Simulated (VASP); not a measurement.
**BP in VASP 6.6.1, single-point calculation**

INCAR

```
IBRION = -1
EDIFF = 1E-7
LCHARG = .FALSE.
PREC = Accurate
SIGMA = 0.02
NBANDS = 11
LDAUU = 4 4 4
NELM = 78
LASPH = .TRUE.
ENCUT = 520
ISMEAR = -1
LREAL = .FALSE.
LDAU = .TRUE.
GGA = PE
LDAUL = 2 2 2
NSW = 0
ISIF = 2
LDAUTYPE = 2
LWAVE = .FALSE.
```

KPOINTS

```
KPOINTS created by Atomic Simulation Environment
0
Gamma
10 10 10
0 0 0
```

POSCAR

```
B  P
 1.0000000000000000
     0.0000000000000000    2.2456325121999998    2.2456325121999998
     2.2456325121999998    0.0000000000000000    2.2456325121999998
     2.2456325121999998    2.2456325121999998    0.0000000000000000
 B   P
   1   1
Cartesian
  0.0000000000000000  0.0000000000000000  0.0000000000000000
  1.1228162560999999  1.1228162560999999  1.1228162560999999
```

The recommended PBE PAW datasets give the neutral cell 8 valence electrons.

Command

```
mpirun -np 1 vasp_std
```

How does this run end, and what does it give?

It converged. Results: gap between bands v and c on the k mesh 1.20 eV; least direct gap on the k mesh 3.45 eV; pressure 6.3 GPa. Band v is the last that the valence electrons fill when counted band by band, and c is the next.

OSZICAR

```
N       E                     dE             d eps       ncg     rms          rms(c)
DAV:   1     0.955742217937E+01    0.95574E+01   -0.39755E+03  1042   0.656E+02
DAV:   2    -0.130637066244E+02   -0.22621E+02   -0.21677E+02  1362   0.112E+02
DAV:   3    -0.136876120227E+02   -0.62391E+00   -0.62224E+00  1331   0.159E+01
DAV:   4    -0.136898110616E+02   -0.21990E-02   -0.21989E-02  1177   0.109E+00
DAV:   5    -0.136898222376E+02   -0.11176E-04   -0.11176E-04  1301   0.776E-02    0.754E+00
DAV:   6    -0.130226508093E+02    0.66717E+00   -0.14778E+00  1169   0.536E+00    0.406E+00
DAV:   7    -0.129219232504E+02    0.10073E+00   -0.26499E-01  1283   0.256E+00    0.137E+00
DAV:   8    -0.129137798496E+02    0.81434E-02   -0.27824E-02  1227   0.965E-01    0.203E-01
DAV:   9    -0.129140985171E+02   -0.31867E-03   -0.70887E-04  1201   0.183E-01    0.134E-01
DAV:  10    -0.129142917311E+02   -0.19321E-03   -0.24228E-04  1163   0.981E-02    0.290E-02
DAV:  11    -0.129143023728E+02   -0.10642E-04   -0.11629E-05  1315   0.225E-02    0.359E-02
DAV:  12    -0.129143032847E+02   -0.91187E-06   -0.46338E-06  1145   0.106E-02    0.159E-02
DAV:  13    -0.129143031610E+02    0.12368E-06   -0.13254E-07   964   0.236E-03    0.673E-03
DAV:  14    -0.129143032216E+02   -0.60613E-07   -0.49927E-08   595   0.124E-03
   1 F= -.12914303E+02 E0= -.12914303E+02  d E =-.965290E-12
```

One setting is odd (wrong count of Hubbard values), but here it hardly changes the result.

On sound settings PBE gives a gap of 1.20 eV on its mesh and a pressure of 6.3 GPa for the intended cell. This run's energy (σ→0) differs from it by 0 meV an atom.

The VASP run behind this (2 atoms in its input) took 8.3 s of wall time on one MPI rank of Intel Xeon Platinum 8488C. The host was shared, so the time is rough.
